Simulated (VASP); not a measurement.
# LaBrCl in VASP: further runs

The runs below take LaBrCl through single point, with PBE+D3(BJ).

Program: VASP 6.6.1. These are calculated values, not measurements. Logs are shortened: lines on timing, memory, paths and dates and some standing lists are left out, and cuts for length are marked.

### 1 The structure

The cell holds a slab with vacuum, 3 atoms: a = 4.082 Å, b = 4.082 Å, c = 32.000 Å, α = 90.00°, β = 90.00°, γ = 120.00°.

The cell was built by a generator and needn't be a form met in nature.

### 2 Single point, PBE+D3(BJ), collinear spin, typed start

INCAR reads:

```
PREC = Accurate ; ENCUT = 520
EDIFF = 1E-6 ; ISMEAR = 0
SIGMA = 0.1 ; LREAL = F
LASPH = T ; NELM = 150
ALGO = Fast ; ISIF = 2
LWAVE = F ; LCHARG = T
ISPIN = 2 ; MAGMOM = 1 0 0
LORBIT = 11 ; LMAXMIX = 6
LDIPOL = T ; IDIPOL = 3
DIPOL = 0.5 0.5 0.500 ; GGA = PE
IVDW = 12 ; LELF = T
LVHAR = T ; LVACPOTAV = T
NBANDS = 24
```

KPOINTS reads:

```
Automatic mesh
0
Gamma
  6 6 1
```

POSCAR reads:

```
LaBrCl
1.0
    4.0817462400      0.0000000000      0.0000000000
   -2.0408731200      3.5348959356      0.0000000000
    0.0000000000      0.0000000000     32.0000000000
La Cl Br
1 1 1
Direct
    0.0000000000      0.0000000000      0.5000000000
    0.3333333333      0.6666666667      0.5586658989
    0.3333333333      0.6666666667      0.4413341011
```

Potentials or basis: VASP PAW PBE potentials, release 64 (La, Cl, Br).

Started as:

```
$ cat potpaw_PBE.64/La/POTCAR potpaw_PBE.64/Cl/POTCAR potpaw_PBE.64/Br/POTCAR > POTCAR
$ mpirun -np 1 vasp_std > vasp.out
```

OUTCAR:

```text
PREC = Accurate
   ENCUT = 520
   EDIFF = 1E-6
   ISMEAR = 0
   LREAL = F
   LASPH = T
   NELM = 150
   ISIF = 2
   ISPIN = 2
   LORBIT = 11
   GGA = PE
   IVDW = 12
 IVDW          = 12

 ion  position               nearest neighbor table
   1  0.000  0.000  0.500-   2 3.01   3 3.01   2 3.01   3 3.01   2 3.01   3 3.01
   2  0.333  0.667  0.559-   1 3.01   1 3.01   1 3.01
   3  0.333  0.667  0.441-   1 3.01   1 3.01   1 3.01

  LATTYP: Found a hexagonal cell.
 ALAT       =     4.0817462400
 C/A-ratio  =     7.8397818283

  Lattice vectors:

 A1 = (   4.0817462400,   0.0000000000,   0.0000000000)
 A2 = (  -2.0408731200,   3.5348959356,   0.0000000000)
 A3 = (   0.0000000000,   0.0000000000,  32.0000000000)

Analysis of symmetry for initial positions (statically):
=====================================================================
 Subroutine PRICEL returns:
 Original cell was already a primitive cell.

 Routine SETGRP: Setting up the symmetry group for a
 hexagonal supercell.

 Subroutine GETGRP returns: Found  6 space group operations
 (whereof  6 operations were pure point group operations)
 out of a pool of 24 trial point group operations.

The static configuration has the point symmetry C_3v.

Analysis of symmetry for dynamics (positions and initial velocities):
=====================================================================
 Subroutine PRICEL returns:
 Original cell was already a primitive cell.

 Routine SETGRP: Setting up the symmetry group for a
 hexagonal supercell.

 Subroutine GETGRP returns: Found  6 space group operations
 (whereof  6 operations were pure point group operations)
 out of a pool of 24 trial point group operations.

The dynamic configuration has the point symmetry C_3v.

Analysis of structural, dynamic, and magnetic symmetry:
=====================================================================
 Subroutine PRICEL returns:
 Original cell was already a primitive cell.

 Routine SETGRP: Setting up the symmetry group for a
 hexagonal supercell.

 Subroutine GETGRP returns: Found  6 space group operations
 (whereof  6 operations were pure point group operations)
 out of a pool of 24 trial point group operations.

The overall configuration has the point symmetry C_3v.

 Subroutine INISYM returns: Found  6 space group operations
 (whereof  6 operations are pure point group operations),
 and found     1 'primitive' translations

----------------------------------------------------------------------------------------

                                     Primitive cell

  volume of cell :     461.7135

  direct lattice vectors                    reciprocal lattice vectors
     4.081746240  0.000000000  0.000000000     0.244993182  0.141446880  0.000000000
    -2.040873120  3.534895936  0.000000000     0.000000000  0.282893759  0.000000000
     0.000000000  0.000000000 32.000000000     0.000000000  0.000000000  0.031250000

  length of vectors
     4.081746240  4.081746240 32.000000000     0.282893759  0.282893759  0.031250000

  position of ions in fractional coordinates (direct lattice)
     0.000000000  0.000000000  0.500000000
     0.333333333  0.666666667  0.558665899
     0.333333333  0.666666667  0.441334101

  ion indices of the primitive-cell ions
   primitive index   ion index
                 1           1
                 2           2
                 3           3

----------------------------------------------------------------------------------------

 KPOINTS: Automatic mesh

Automatic generation of k-mesh.
 Grid dimensions read from file:
 generate k-points for:    6    6    1

 Generating k-lattice:

  Cartesian coordinates                     Fractional coordinates (reciprocal lattice)
     0.040832197  0.023574480  0.000000000     0.166666667  0.000000000  0.000000000
     0.000000000  0.047148960  0.000000000     0.000000000  0.166666667  0.000000000
     0.000000000  0.000000000  0.031250000     0.000000000  0.000000000  1.000000000

  Length of vectors
     0.047148960  0.047148960  0.031250000

  Shift w.r.t. Gamma in fractional coordinates (k-lattice)
     0.000000000  0.000000000  0.000000000

 Subroutine IBZKPT returns following result:
 ===========================================

 Found      7 irreducible k-points:

 Following reciprocal coordinates:
            Coordinates               Weight
  0.000000  0.000000  0.000000      1.000000
  0.166667  0.000000  0.000000      6.000000
  0.333333  0.000000  0.000000      6.000000
  0.500000 -0.000000  0.000000      3.000000
  0.166667  0.166667  0.000000      6.000000
  0.333333  0.166667  0.000000     12.000000
  0.333333  0.333333  0.000000      2.000000
   k-points           NKPTS =      7   k-points in BZ     NKDIM =      7   number of bands    NBANDS=     24
   number of dos      NEDOS =    301   number of ions     NIONS =      3
   total plane-waves  NPLWV = 216000
   dimension x,y,z NGX =    30 NGY =   30 NGZ =  240
   dimension x,y,z NGXF=    60 NGYF=   60 NGZF=  480
   ions per type =               1   1   1
   NGX,Y,Z   is equivalent  to a cutoff of  12.22, 12.22, 12.47 a.u.
   NGXF,Y,Z  is equivalent  to a cutoff of  24.44, 24.44, 24.94 a.u.
 SYSTEM =  unknown system
   PREC   = accura    normal or accurate (medium, high low for compatibility)
   ISTART =      0    job   : 0-new  1-cont  2-samecut
   ICHARG =      2    charge: 1-file 2-atom 10-const
   ISPIN  =      2    spin polarized calculation?
   LNONCOLLINEAR =      F non collinear calculations
   LSORBIT =      F    spin-orbit coupling
   LASPH  =      T    aspherical Exc in radial PAW
   ENCUT  =  520.0 eV  38.22 Ry    6.18 a.u.   7.59  7.59 59.50*2*pi/ulx,y,z
   NELM   =    150;   NELMIN=  2; NELMDL= -5     # of ELM steps
   EDIFF  = 0.1E-05   stopping-criterion for ELM
   LREAL  =      F    real-space projection
   EDIFFG = 0.1E-04   stopping-criterion for IOM
   NSW    =      0    number of steps for IOM
   IBRION =     -1    ionic relax: 0-MD 1-quasi-New 2-CG
   NFREE  =      0    steps in history (QN), initial steepest desc. (CG)
   ISIF   =      2    stress and relaxation
   ISYM   =      2    0-nonsym 1-usesym 2-fastsym
   POTIM  = 0.5000    time-step for ionic-motion
   TEBEG  =    0.0;   TEEND  =   0.0 temperature during run
   PSTRESS=    0.0 pullay stress
   NELECT =      25.0000    total number of electrons
   NUPDOWN=      -1.0000    fix difference up-down
   EMIN   =  10.00;   EMAX   =-10.00  energy-range for DOS
   EFERMI =   0.00;   METHOD = LEGACY
   ISMEAR =     0;   SIGMA  =   0.10  broadening in eV -4-tet -1-fermi 0-gaus
   EFERMI_NEDOS =   21; number of points for ismear=-14 and -15
   IALGO  =     68    algorithm
   IMIX   =      4    mixing-type and parameters
     AMIX     =   0.40;   BMIX     =  1.00
     AMIX_MAG =   1.60;   BMIX_MAG =  1.00
  volume/ion in A,a.u.               =     153.90      1038.60
  Fermi-wavevector in a.u.,A,eV,Ry     =   0.619342  1.170387  5.218986  0.383585
  Thomas-Fermi vector in A             =   1.678105
   LORBIT       =     11    0 simple, 1 ext, 2 COOP (PROOUT), +10 PAW based schemes
   GGA     = PE    functional components
   LHFCALC =     F    Hartree Fock is set to
   AEXX    =    0.0000 exact exchange contribution
   IVDW    =    12    specifies the selected vdW correction
   LEPSILON=     F    determine dielectric tensor
   LRPA    =     F    only Hartree local field effects (RPA)
 spin polarized calculation
 RMM-DIIS sequential band-by-band and
 Gauss-broadening in eV      SIGMA  =   0.10
  energy-cutoff  :      520.00
  volume of cell :      461.71
 maximum number of plane-waves:     12495
   NGX = 15   NGY = 15   NGZ =119

 number of electron      24.9999996 magnetization       0.9999714

 dipolmoment           0.000000      0.000000      0.050560 electrons x Angstroem

 Free energy of the ion-electron system (eV)
  ---------------------------------------------------
  ext. energy  EPLUGINS =         0.00000000
  ---------------------------------------------------
  free energy    TOTEN  =       -14.18299675 eV

  energy without entropy =      -14.18299658  energy(sigma->0) =      -14.18299666

 E-fermi :  -2.0851     XC(G=0):  -2.0413

 val. band max:       -2.3995246904   @ k =   0.3333   0.3333   0.0000
 cond. band min:      -1.7598051313   @ k =   0.5000  -0.0000   0.0000
 fundamental gap:      0.6397195591
 Fermi energy:        -2.0851173498

 spin component 1

 k-point     1 :       0.0000    0.0000    0.0000
  band No.  band energies     occupation
      1     -35.9864      1.00000
      2     -20.4601      1.00000
      3     -19.4898      1.00000
      4     -19.4898      1.00000
      5     -18.7596      1.00000
      6     -17.7992      1.00000
[... 178 lines left out ...]
     23       0.8980      0.00000
     24       1.3144      0.00000
 Fermi energy:        -2.0851173498

 spin component 2

 k-point     1 :       0.0000    0.0000    0.0000
  band No.  band energies     occupation
      1     -35.7778      1.00000
      2     -20.2984      1.00000
      3     -19.1783      1.00000
      4     -19.1783      1.00000
      5     -18.7402      1.00000
      6     -17.7218      1.00000
[... 178 lines left out ...]
     23       1.2159      0.00000
     24       1.5611      0.00000

------------------------ aborting loop because EDIFF is reached ----------------------------------------

 vacuum level on the upper side and lower side of the slab       (xc-potential included)         0.145        -0.293

 Edisp (eV)   -0.54586

 E8    (eV) :    -0.2647

  FORCE on cell =-STRESS in cart. coord.  units (eV):
  Direction    XX          YY          ZZ          XY          YZ          ZX
  --------------------------------------------------------------------------------------
  -------------------------------------------------------------------------------------
  Total      -0.76979    -0.76979    -0.84349     0.00000     0.00000     0.00000
  in kB      -2.67122    -2.67122    -2.92695     0.00000     0.00000     0.00000
  external pressure =       -2.76 kB  Pullay stress =        0.00 kB

 VOLUME and BASIS-vectors are now :
 -----------------------------------------------------------------------------
  energy-cutoff  :      520.00
  volume of cell :      461.71
      direct lattice vectors                 reciprocal lattice vectors
     4.081746240  0.000000000  0.000000000     0.244993182  0.141446880  0.000000000
    -2.040873120  3.534895936  0.000000000     0.000000000  0.282893759  0.000000000
     0.000000000  0.000000000 32.000000000     0.000000000  0.000000000  0.031250000

 POSITION                                       TOTAL-FORCE (eV/Angst)
 -----------------------------------------------------------------------------------
      0.00000      0.00000     16.00000         0.000000     -0.000000      1.009046
     -0.00000      2.35660     17.87731         0.000000      0.000000     -0.724700
     -0.00000      2.35660     14.12269        -0.000000      0.000000     -0.284346
 -----------------------------------------------------------------------------------
    total drift:                                0.000000     -0.000000      0.002475

  FREE ENERGIE OF THE ION-ELECTRON SYSTEM (eV)
  ---------------------------------------------------
  free  energy   TOTEN  =       -14.7288523317 eV

  energy  without entropy=      -14.7288521679  energy(sigma->0) =      -14.72885225

 vacuum level on the upper side and lower side of the slab         2.224         1.590

 total charge

# of ion       s       p       d       f       tot
--------------------------------------------------
    1        2.002   5.656   0.649   0.162   8.469
    2        1.598   3.517   0.000   0.000   5.114
    3        1.609   3.274   0.016   0.000   4.900
--------------------------------------------------
tot          5.209  12.447   0.665   0.162  18.483

 magnetization (x)

# of ion       s       p       d       f       tot
--------------------------------------------------
    1        0.008   0.012   0.311   0.079   0.410
    2        0.000   0.003   0.000   0.000   0.004
    3        0.000   0.002   0.007   0.000   0.010
--------------------------------------------------
tot          0.009   0.017   0.318   0.079   0.424
```

Run time: 5.7 min. Hardware: 1 thread of AMD EPYC 9R45 (Zen 5), shared host; peak memory 0.71 GiB.

What came out:

```
Free energy                                           : -14.7289 eV
Largest force                                         : 1.009 eV/Å
Band gap on the k mesh                                : 0.64 eV, indirect (least direct gap 0.97 eV)
Net moment                                            : 1.00 μB per cell
Site moments                                          : La +0.41; Cl +0.00; Br +0.01 μB
Valence electrons inside the program's atomic spheres : La 8.47; Cl 5.11; Br 4.90
Dispersion energy per atom                            : -0.182 eV
Ionisation potential of the upper face                : 4.62 eV
```

Forces in eV/Å, atoms in the order of the input:
```
La   0.000  0.000  1.009
Cl   0.000  0.000 -0.725
Br   0.000  0.000 -0.284
```

Caveat: spin-orbit coupling is left out, which moves the levels of the heavy elements.

### 3 Single point, PBE+D3(BJ), collinear spin, typed start (biaxial strain -0.020, atoms relaxed)

INCAR reads:

```
PREC     = Accurate       # precision mode
ENCUT    = 520            # plane-wave cutoff, eV
EDIFF    = 1E-7           # SCF threshold, eV
ISMEAR   = 0              # smearing method
SIGMA    = 0.02           # smearing width, eV
LREAL    = F              # projectors in reciprocal space
LASPH    = T              # aspherical terms in the spheres
NELM     = 150            # most SCF steps
ALGO     = Normal         # electronic algorithm
ISIF     = 2              # what is computed and relaxed
LWAVE    = F              # write WAVECAR
LCHARG   = F              # write CHGCAR
ISPIN    = 2              # spin polarisation
MAGMOM   = 0.36 0 0       # initial moments
LORBIT   = 11             # projections on sites
LMAXMIX  = 6              # l up to which the mixer works
LDIPOL   = T            
IDIPOL   = 3            
DIPOL    = 0.5 0.5 0.500
GGA      = PE             # functional
IVDW     = 12             # dispersion correction
NBANDS   = 24             # bands
```

KPOINTS reads:

```
regular mesh
0
Gamma
  9 9 1
```

POSCAR reads:

```
LaBrCl
1.0
    3.9587423947      0.0000000000      0.0000000000
   -1.9793711974      3.4283714809      0.0000000000
    0.0000000000      0.0000000000     32.0000000000
La Cl Br
1 1 1
Direct
    0.0000000000      0.0000000000      0.5021777295
    0.3333333333      0.6666666667      0.5578102641
    0.3333333333      0.6666666667      0.4400120064
```

Potentials or basis: VASP PAW PBE potentials, release 64 (La, Cl, Br).

Started as:

```
$ cat potpaw_PBE.64/La/POTCAR potpaw_PBE.64/Cl/POTCAR potpaw_PBE.64/Br/POTCAR > POTCAR
$ mpirun -np 1 vasp_std > vasp.out
```

OUTCAR:

```text
PREC = Accurate
   ENCUT = 520
   EDIFF = 1E-7
   ISMEAR = 0
   LREAL = F
   LASPH = T
   NELM = 150
   ISIF = 2
   ISPIN = 2
   LORBIT = 11
   GGA = PE
   IVDW = 12
 IVDW          = 12

 ion  position               nearest neighbor table
   1  0.000  0.000  0.502-   2 2.90   2 2.90   2 2.90   3 3.03   3 3.03   3 3.03
   2  0.333  0.667  0.558-   1 2.90   1 2.90   1 2.90
[... 873 lines left out ...]
  energy-cutoff  :      520.00
  volume of cell :      434.31
      direct lattice vectors                 reciprocal lattice vectors
     3.958742395  0.000000000  0.000000000     0.252605474  0.145841839  0.000000000
    -1.979371197  3.428371481  0.000000000     0.000000000  0.291683677  0.000000000
     0.000000000  0.000000000 32.000000000     0.000000000  0.000000000  0.031250000

 POSITION                                       TOTAL-FORCE (eV/Angst)
 -----------------------------------------------------------------------------------
      0.00000      0.00000     16.06969        -0.000000      0.000000     -0.001880
     -0.00000      2.28558     17.84993         0.000000     -0.000000     -0.009131
     -0.00000      2.28558     14.08038        -0.000000     -0.000000      0.011011
 -----------------------------------------------------------------------------------
    total drift:                                0.000000     -0.000000      0.001153

  FREE ENERGIE OF THE ION-ELECTRON SYSTEM (eV)
  ---------------------------------------------------
  free  energy   TOTEN  =       -14.7855853777 eV

  energy  without entropy=      -14.7855853777  energy(sigma->0) =      -14.78558538

 vacuum level on the upper side and lower side of the slab         2.006         2.011

 total charge

# of ion       s       p       d       f       tot
--------------------------------------------------
    1        2.007   5.658   0.693   0.163   8.521
    2        1.599   3.541   0.000   0.000   5.140
    3        1.611   3.267   0.015   0.000   4.893
--------------------------------------------------
tot          5.216  12.466   0.708   0.163  18.554

 magnetization (x)

# of ion       s       p       d       f       tot
--------------------------------------------------
    1        0.009   0.014   0.324   0.071   0.418
    2        0.000   0.007   0.000   0.000   0.007
    3        0.000   0.000   0.006   0.000   0.006
--------------------------------------------------
tot          0.010   0.021   0.330   0.071   0.431
```

OSZICAR:

```text
N       E                     dE             d eps       ncg     rms          rms(c)
DAV:   1     0.283763276371E+03    0.28376E+03   -0.77250E+03  1168   0.757E+02
DAV:   2     0.518622057500E+02   -0.23190E+03   -0.21104E+03  1872   0.191E+02
[... 27 lines left out ...]
DAV:  30    -0.142014319399E+02   -0.32193E-05   -0.30699E-08  1152   0.836E-04    0.157E-04
DAV:  31    -0.142014336758E+02   -0.17359E-05   -0.12079E-08  1240   0.669E-04    0.147E-04
DAV:  32    -0.142014348318E+02   -0.11561E-05   -0.29825E-09  1096   0.486E-04    0.773E-05
DAV:  33    -0.142014357041E+02   -0.87228E-06   -0.16914E-09  1096   0.376E-04    0.443E-05
DAV:  34    -0.142014359530E+02   -0.24887E-06    0.79134E-10  1008   0.304E-04    0.345E-05
DAV:  35    -0.142014361322E+02   -0.17923E-06    0.10591E-09   960   0.224E-04    0.206E-05
DAV:  36    -0.142014362009E+02   -0.68703E-07    0.19947E-09   880   0.173E-04
   1 F= -.14785585E+02 E0= -.14785585E+02  d E =-.139486E-40  mag=     1.0000
```

Wall time 13 min (1 thread of Intel Xeon Platinum 8488C (Sapphire Rapids), shared host); peak memory 0.82 GiB.

What came out:

- Free energy: -14.7856 eV
- Largest force: 0.011 eV/Å
- Band gap on the k mesh: 0.55 eV, indirect (least direct gap 1.01 eV)
- Net moment: 1.00 μB per cell
- Site moments: La +0.42; Cl +0.01; Br +0.01 μB
- Valence electrons inside the program's atomic spheres: La 8.52; Cl 5.14; Br 4.89
- Dispersion energy per atom: -0.195 eV

Forces on the atoms (eV/Å):
```
La   0.000  0.000 -0.002
Cl   0.000  0.000 -0.009
Br   0.000  0.000  0.011
```

Caveat: spin-orbit coupling is left out, which moves the levels of the heavy elements.
